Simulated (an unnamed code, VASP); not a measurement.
# P (blue phosphorene 3 layers, AB): VASP beside the unnamed code

Wanted: the spread between two codes on one cell, functional and k mesh. Of the first pair: The structure shown is the start of the unnamed-code relaxation below; VASP solves that cell, so the two are compared at the walk's first step.

Calculated with the unnamed code; plane waves, with VASP 6.6.1 beside it; PBE with D3(BJ).

**1. The structure**

The cell holds 6 atoms: 6 P. Its edges and angles: a = 3.280 Å, b = 3.280 Å, c = 51.220 Å, α = 90.0°, β = 90.0°, γ = 120.0°. Vacuum lies along c.

**2. The unnamed code: relaxation, PBE with D3(BJ)**

The unnamed code runs on its default PAW (the set named soft_2) files.

The two programs are compared at the cell with which this relaxation starts, whose forces are those of its first step.

The input, input.yaml:

```yaml
crystal:
  lattice:
    - [3.28, 0.0, 0.0]
    - [-1.64, 2.8405633244, 0.0]
    - [0.0, 0.0, 51.2200000002]
  atoms:
    - { symbol: P, position: [0.6666666667, 0.3333333333, 0.4012104647] }
    - { symbol: P, position: [0.3333333333, 0.6666666667, 0.4254197579] }
    - { symbol: P, position: [0.0, 0.0, 0.4878953534] }
    - { symbol: P, position: [0.6666666667, 0.3333333333, 0.5121046466] }
    - { symbol: P, position: [0.6666666667, 0.3333333333, 0.5745802421] }
    - { symbol: P, position: [0.3333333333, 0.6666666667, 0.5987895353] }
  periodic: [true, true, false]
kpoints:
  mp_grid: { grid: [12, 12, 1] }
hamiltonian:
  xc: pbe
  dispersion: d3bj
scf:
  occupations: { method: fermi_dirac, width: 0.05 }
  convergence: { dr2_threshold: 1.0e-09 }
relax:
  f_tol: 0.004
  max_steps: 90
  cell: {}
output:
  write_potential: true
  write_density: true
  volumetric_format: npy
```

On the command line:

```
dft run input.yaml --threads 2 --pin off --max-ram 4096MiB --backend cpu --events-out ev --progress --plain --runs-dir out
```

Numbers of over 12 decimals in the logs are rounded to 6 here.

What it wrote:

```text
Warning: relax.cell: scf.convergence.dr2_threshold = 1e-9 eV is looser than the 1.48216071421e-10 eV advised for a relaxation that steers and ends on the stress (1e-10 eV for each atom of the cell: 6, times the square of relax.cell.stress_2d_tol = 0.05 N/m over 20.1 Å (the atoms' height at the walk's start and 5 Å past either face), 2.485e-2 GPa, over a crystal's default 0.05). What an SCF threshold leaves in a stress goes as its square root, and in the free energy as the threshold itself, and one threshold admits the most on a small cell: [figures from the program's tests cut] Set scf.convergence.dr2_threshold to 1.48216071421e-10 eV or tighter. [rest of the remark cut]
Engine: dft, x86_64-unknown-linux-gnu
Pseudopotentials: kind: paw
Pseudopotential: P, paw, valence charge 5, recommended cutoff 420 eV (normal), P.paw
Functional definition: PBE
  parameter kappa = 0.804
  parameter beta = 0.066725
  exchange = pbe_x(kappa = kappa, mu = beta*pi^2/3)
  correlation = pbe_c(beta = beta)
Crystal: 6 atoms, lattice volume = 477.219 Å³
Basis set: ecut = 420 eV, 9507 PW (Γ), exchange–correlation on 48×48×720 points (8 copies of the dense FFT grid, shifted against one another)
Bands: 21, of which v1, the nominal top of the filled ones, is band 15 counted from 1 (14 counted from 0)
Symmetry: 6 space group operations
Space group: P3m1 (ITA 156), of the structure as read, at distance tolerance 7.8e-5 Å
k-points: 19 of 144 (time reversal used)
Non-local potential: P, projectors of the file, l = 0: 2, l = 1: 2, l = 2: 2
PAW form: soft (Blöchl's): semilocal exchange-correlation on the pseudo side does not see the compensation charge
PAW one-centre angular grid: P, 110 points (default); XC on 64 Gauss nodes
Initial density: superposition of atomic densities (neutral atoms: chi_scale 0, normalization atom), corrected by the library's trained network
Initial wavefunctions: pseudopotential atomic-orbital guess
Functional: x = pbe(κ = 0.804, μ = 0.219515), c = pbe(β = 0.066725)
SCF iter   1: F=—  HF=-4535.399098 eV  |F-HF|=—  |Δ(HF+E_count)|=         —  Δρ=1.28e-3  dr2=3.57e-2  ethr=1.77e-3  ⟨swp⟩=13.4  Hψ=3813  notcnv=0
preconditioner: auto → LDOS  [insulator: Δε(μ)=0.404 eV  Ē_g=8.744 eV  σ=0.050 eV  W_gap=0.96  n_scr=28 (ndim 8)  ℏωp=9.3 eV  f_vac=0.717  D(μ)=0.12/eV (n_scr^D=2)  ε∞_Penn≈2.1  β→1.0]
SCF iter   2: F=—  HF=-4535.407399 eV  |F-HF|=—  |Δ(HF+E_count)|=   8.30e-3  Δρ=1.39e-3  dr2=8.81e-2  ethr=1.19e-4  ⟨swp⟩=4.6  Hψ=1183  notcnv=0  defer=9
SCF iter   3: F=—  HF=-4535.398114 eV  |F-HF|=—  |Δ(HF+E_count)|=   9.29e-3  Δρ=7.49e-4  dr2=1.88e-2  ethr=1.19e-4  ⟨swp⟩=3.8  Hψ=869  notcnv=0  defer=9
SCF iter   4: F=—  HF=-4535.395697 eV  |F-HF|=—  |Δ(HF+E_count)|=   2.42e-3  Δρ=1.64e-4  dr2=1.06e-3  ethr=6.27e-5  ⟨swp⟩=2.3  Hψ=569  notcnv=0  defer=9
SCF iter   5: F=—  HF=-4535.395608 eV  |F-HF|=—  |Δ(HF+E_count)|=   8.89e-5  Δρ=5.88e-5  dr2=1.51e-4  ethr=3.54e-6  ⟨swp⟩=2.9  Hψ=752  notcnv=0  defer=9
SCF iter   6: F=—  HF=-4535.395594 eV  |F-HF|=—  |Δ(HF+E_count)|=   1.37e-5  Δρ=1.64e-5  dr2=1.41e-5  ethr=5.02e-7  ⟨swp⟩=2.6  Hψ=629  notcnv=0  defer=9
SCF iter   7: F=—  HF=-4535.395592 eV  |F-HF|=—  |Δ(HF+E_count)|=   1.54e-6  Δρ=7.55e-6  dr2=1.90e-6  ethr=4.69e-8  ⟨swp⟩=2.7  Hψ=692  notcnv=0  defer=9
SCF iter   8: F=—  HF=-4535.395541 eV  |F-HF|=—  |Δ(HF+E_count)|=   5.10e-5  Δρ=3.46e-6  dr2=1.22e-6  ethr=6.34e-9  ⟨swp⟩=3.1  Hψ=731  notcnv=0  defer=7
SCF iter   9: F=—  HF=-4535.395541 eV  |F-HF|=—  |Δ(HF+E_count)|=   9.85e-8  Δρ=1.18e-6  dr2=9.53e-8  ethr=4.07e-9  ⟨swp⟩=2.1  Hψ=453  notcnv=0  defer=7
SCF iter  10: F=—  HF=-4535.395541 eV  |F-HF|=—  |Δ(HF+E_count)|=   2.24e-9  Δρ=6.66e-7  dr2=6.07e-9  ethr=3.18e-10  ⟨swp⟩=2.8  Hψ=676  notcnv=0  defer=7
SCF iter  11: F=-4535.395541 eV  HF=-4535.395541 eV  |F-HF|=1.20e-10  |Δ(HF+E_count)|=   2.47e-9  Δρ=2.00e-7  dr2=8.49e-10  ethr=3.33e-12  ⟨swp⟩=9.5  Hψ=3613  notcnv=0
SCF 1 converged in 11 iterations: F = -4535.395541 eV  dr2 = 8.49e-10
  greatest PAW one-centre occupation: 0.821 electrons in one spin orbital (limit 2), on the P atom at site 4 (counted from 0), in its partial waves of l = 0
relax step   1: F+E_penalty+E_count = -4535.39554133 eV  Δ(F+E_penalty+E_count) = +0.000e0 eV  max|allowed force component| = 3.995e-1 eV/Å  Δτ_max = 0.0000 Å  P = -1.787 N/m  Ω = 477.219 Å³  fix = [c, alpha, beta]  reactions: c -0.000 N/m  (11 SCF iters, accepted)
[...]
relax step   6: F+E_penalty+E_count = -4535.50789213 eV  Δ(F+E_penalty+E_count) = -2.546e-5 eV  max|allowed force component| = 1.985e-3 eV/Å  Δτ_max = 0.0068 Å  P = +0.007 N/m  Ω = 469.509 Å³  energy of the carried Pulay correction = +2.523e-4 eV  fix = [c, alpha, beta]  reactions: c +0.000 N/m  (9 SCF iters, accepted)
[...]
relax step   7: F+E_penalty+E_count = -4535.50768152 eV  Δ(F+E_penalty+E_count) = +2.106e-4 eV  max|allowed force component| = 1.940e-3 eV/Å  Δτ_max = 0.0000 Å  P = -0.000 N/m  Ω = 469.509 Å³  fix = [c, alpha, beta]  reactions: c -0.000 N/m  stress off target by 4.79e-4 N/m on what of the cell is left free  SCF on the basis re-selected at this cell (its energy is not comparable with the rows above)  (4 SCF iters)
basis re-selected at this cell: Δ(F+E_penalty+E_count) = +2.106e-4 eV, ΔP = -0.008 N/m vs the last step (what re-selecting the basis moved, of the pressure what is left beyond the Pulay correction that the steps carried, after the strain that the cell walked since its last selection, with what the two solves' SCF thresholds leave and, on support functions, any second-order correction that the steps lacked; it is no m [...]
WARN: The output density's exchange-correlation potential varies sharply where the density is thin. Do not read a vacuum level from v_tot or v_xc, or from such a field of the output density. On a cell that repeats whose density bears no net charge and no dipole along the vacuum's axis use v_es (v_loc + v_h of the components); under efield.dipole_correction with no amplitude use v_es + v_field, which holds any externa [...]
SCF converged after 4 iterations
Free energy (F): -4535.507682 eV
Harris-Foulkes:  -4535.507682 eV  (|F-HF|=4.11e-10)
Internal energy: -4535.507673 eV  (E = F + TS)
E sigma→0 (E₀):  -4535.507677 eV
Entropy (-TS):   -0.000009 eV (-0.001 meV/atom)
Fermi energy:    -4.956554 eV
--- Per-component energies (eV) ---
  E_band       = -342.719699
  E_kinetic    = 418.468667
  E_local      = -73057.007576  (includes V_loc(G=0)·N_el)
  E_nonlocal   = 204.238276
  E_hartree    = 36249.116873
  E_xc         = -366.607695
  E_vxc        = -361.374280  (∫ρ·V_xc dr)
  E_paw        = -3416.091791  (= ΣΔE_a)
  E_vpaw       = -45.277312  (= ΣTr[D̂ρ^β])
  E_aug_tail   = 0.000020  (compensation charges beyond the density's cutoff)
  E_ewald      = 35434.018365
  E_disp       = -1.642811  (pairwise vdW)
  E_smearing   = -0.000009  (= −TS)
  E_closure    = -0.000000  (closes the sum)
  Σ components = -4535.507682   (vs F -4535.507682, Δ=0.00e0)
--- Forces (eV/Å), atoms counted from 1 ---
  atom   1  P     -0.00000000     0.00000000    -0.00101821
  atom   2  P      0.00000000    -0.00000000     0.00154875
  atom   3  P     -0.00000000     0.00000000    -0.00006204
  atom   4  P      0.00000000    -0.00000000    -0.00193977
  atom   5  P     -0.00000000     0.00000000     0.00182301
  atom   6  P      0.00000000    -0.00000000    -0.00034834
  max |Σ_I F_I| component: 3.40e-6 eV/Å
--- 2D stress c σ (N/m, compression-positive) ---
       -0.000479      -0.000000      -0.000000
       -0.000000      -0.000479      -0.000000
       -0.000000      -0.000000      -0.000000
  P = ½ c Tr σ = -0.0005 N/m
--- Band table (eV; the first three rows and the last of 19) ---
  k-point 0: bands = [... 11 lower, -6.2330, -6.2144, -6.2144, -5.6018, -2.2558, -2.2558, -2.2285, -2.1890, ... 2 higher]
  k-point 1: bands = [... 11 lower, -6.5069, -6.4827, -6.4707, -5.5566, -2.5597, -2.4950, -2.4575, -1.9342, ... 2 higher]
  k-point 2: bands = [... 11 lower, -7.0303, -7.0211, -6.3764, -5.4935, -3.2387, -3.1763, -3.1393, -1.3089, ... 2 higher]
  k-point 18: bands = [... 11 lower, -8.0091, -7.9437, -7.9254, -7.6654, -4.1092, -4.0969, -4.0392, -1.4295, ... 2 higher]
  the weakly bound empty levels are not read free of the cell's end (no_gap_told)
--- Relaxed structure (6 steps of the walk, 6 accepted, 1 SCFs on fresh bases) ---
  F+E_penalty+E_count = -4535.50768152 eV   max|allowed force component| = 1.940e-3 eV/Å   (the final SCF, on the basis selected at the relaxed cell)
  cell:  # Å, volume = 469.5091 Å³
    - [3.253396, 0.0, 0]
    - [-1.626698, 2.817524, 0]
    - [0, 0, 51.2200000002]
  atoms:
    - { symbol: P, position: [0.666667, 0.333333, 0.395297] }
    - { symbol: P, position: [0.333333, 0.666667, 0.419578] }
    - { symbol: P, position: [-3.162827524022562e-17, -1.8503717076816675e-17, 0.484420] }
    - { symbol: P, position: [0.666667, 0.333333, 0.508701] }
    - { symbol: P, position: [0.666667, 0.333333, 0.583841] }
    - { symbol: P, position: [0.333333, 0.666667, 0.608163] }
```

Run time: 2.7 min. Hardware: 2 threads of Intel Xeon at 2.50GHz (Skylake/Cascade Lake), shared host; peak memory 0.66 GiB.

**3. VASP: single point, PBE with D3(BJ), start cell, pair 1**

The same cell, functional, mesh and smearing now go to VASP, with its own data sets.

Lines of VASP's logs that name or quote its potential files are left out.

The input, INCAR:

```
SYSTEM = P
PREC = Accurate
ENCUT = 400
EDIFF = 1E-06
NELM = 120
ISMEAR = -1
SIGMA = 0.05
LREAL = .FALSE.
ALGO = Normal
GGA = PE
IVDW = 12
NBANDS = 21
LORBIT = 11
LWAVE = .FALSE.
LCHARG = .FALSE.
ISIF = 2
LDIPOL = .TRUE.
IDIPOL = 3
DIPOL = 0.5 0.5 0.5
LVHAR = .TRUE.
LASPH = .TRUE.
GGA_COMPAT = .FALSE.
EFERMI = MIDGAP
NELMDL = -8
KPAR = 2
```

The input, POSCAR:

```
P
1.0
    3.2800000000      0.0000000000      0.0000000000
   -1.6400000000      2.8405630000      0.0000000000
    0.0000000000      0.0000000000     51.2200000000
P
6
Direct
    0.6666666080      0.3333332160      0.4012104647
    0.3333332747      0.6666665493      0.4254197579
    0.9999999413      0.9999998827      0.4878953534
    0.6666666080      0.3333332160      0.5121046466
    0.6666666080      0.3333332160      0.5745802421
    0.3333332747      0.6666665493      0.5987895353
```

The input, KPOINTS:

```
Automatic mesh
0
Gamma
12 12 1
0 0 0
```

Potentials, in the order of the species: P (PBE family, release 64).

On the command line:

```
mpirun -np 2 vasp_std
```

What it wrote:

```text
[banner, memory and clock lines left out]
running    2 mpi-ranks, on    1 nodes
 distrk:  each k-point on    1 cores,    2 groups
 distr:  one band on    1 cores,    1 groups

 POSCAR found type information on POSCAR P
 POSCAR found :  1 types and       6 ions
 LDA part: xc-table for (Slater+PW92), standard interpolation
|                                                                             |
|           W    W    AA    RRRRR   N    N  II  N    N   GGGG   !!!           |
|           W    W   A  A   R    R  NN   N  II  NN   N  G    G  !!!           |
|           W    W  A    A  R    R  N N  N  II  N N  N  G       !!!           |
|           W WW W  AAAAAA  RRRRR   N  N N  II  N  N N  G  GGG   !            |
|           WW  WW  A    A  R   R   N   NN  II  N   NN  G    G                |
|           W    W  A    A  R    R  N    N  II  N    N   GGGG   !!!           |
|                                                                             |
|     One of the lattice vectors is very long (>50 A), but AMIN is rather     |
|     large. This can spoil convergence since charge sloshing might occur     |
|     along the long lattice vector. If problems with convergence are         |
|     observed, try to decrease AMIN to a smaller value (e.g. 0.01).          |
|     Note: This warning only applies if the self-consistency cycle is        |
|     used.                                                                   |
|                                                                             |

 POSCAR, INCAR and KPOINTS ok, starting setup
 FFT: planning ... GRIDC
 FFT: planning ... GRID_SOFT
 FFT: planning ... GRID
 WAVECAR not read
 entering main loop
       N       E                     dE             d eps       ncg     rms          rms(c)
DAV:   1     0.206256192170E+03    0.20626E+03   -0.83113E+03   814   0.816E+02
DAV:   2    -0.609649220703E+01   -0.21235E+03   -0.20070E+03  1205   0.171E+02
DAV:   3    -0.313722794563E+02   -0.25276E+02   -0.25000E+02   957   0.701E+01
DAV:   4    -0.321622758846E+02   -0.79000E+00   -0.78618E+00  1192   0.154E+01
DAV:   5    -0.321788984408E+02   -0.16623E-01   -0.16604E-01  1240   0.204E+00
DAV:   6    -0.321793073416E+02   -0.40890E-03   -0.40884E-03  1278   0.308E-01
DAV:   7    -0.321793150859E+02   -0.77443E-05   -0.77436E-05  1237   0.363E-02
DAV:   8    -0.321793154033E+02   -0.31742E-06   -0.31738E-06  1122   0.602E-03    0.122E+01
DAV:   9    -0.319800674089E+02    0.19925E+00   -0.12445E-01   971   0.171E+00    0.721E+00
DAV:  10    -0.318984272735E+02    0.81640E-01   -0.23566E-01  1022   0.237E+00    0.371E-01
DAV:  11    -0.318997312025E+02   -0.13039E-02   -0.20545E-02   972   0.773E-01    0.195E-01
DAV:  12    -0.318998934505E+02   -0.16225E-03   -0.88615E-04  1306   0.166E-01    0.141E-01
DAV:  13    -0.318999672011E+02   -0.73751E-04   -0.23948E-04   993   0.803E-02    0.616E-02
DAV:  14    -0.319000449441E+02   -0.77743E-04   -0.13331E-04  1030   0.654E-02    0.274E-02
[...]
DAV:  18    -0.319001197874E+02   -0.15600E-04   -0.15607E-06   787   0.607E-03    0.243E-03
DAV:  19    -0.319001408165E+02   -0.21029E-04   -0.16000E-06   789   0.469E-03    0.816E-03
DAV:  20    -0.319001540928E+02   -0.13276E-04   -0.60029E-07   692   0.256E-03    0.364E-03
DAV:  21    -0.319001621290E+02   -0.80361E-05   -0.34972E-07   635   0.240E-03    0.313E-03
DAV:  22    -0.319001702015E+02   -0.80726E-05   -0.32600E-07   636   0.188E-03    0.124E-03
DAV:  23    -0.319001727870E+02   -0.25855E-05   -0.43912E-08   513   0.806E-04    0.131E-03
DAV:  24    -0.319001757121E+02   -0.29251E-05   -0.52338E-08   553   0.686E-04    0.556E-04
DAV:  25    -0.319001766871E+02   -0.97500E-06   -0.15303E-08   487   0.401E-04
   1 F= -.33621512E+02 E0= -.33620926E+02  d E =-.117042E-02
```

Hardware: 2 MPI ranks of AMD EPYC 7R13 (Zen 3), shared host.

[end of part 1 of 2]

[Lines on the potential files, build, host, timing and source positions are cut from VASP's logs without a mark.]

[Logs are printed without paths, hosts, clocks, repeated set-up lines and the standing remarks that a program may print on its own settings, such as how far it seeks lower states.]

[Hosts, paths, dates, database ids (printed as entryN), source tags and the programs' standing remarks are cut or masked in the printed files.]

[VASP runs that did not converge can be left out without a line of their own.]
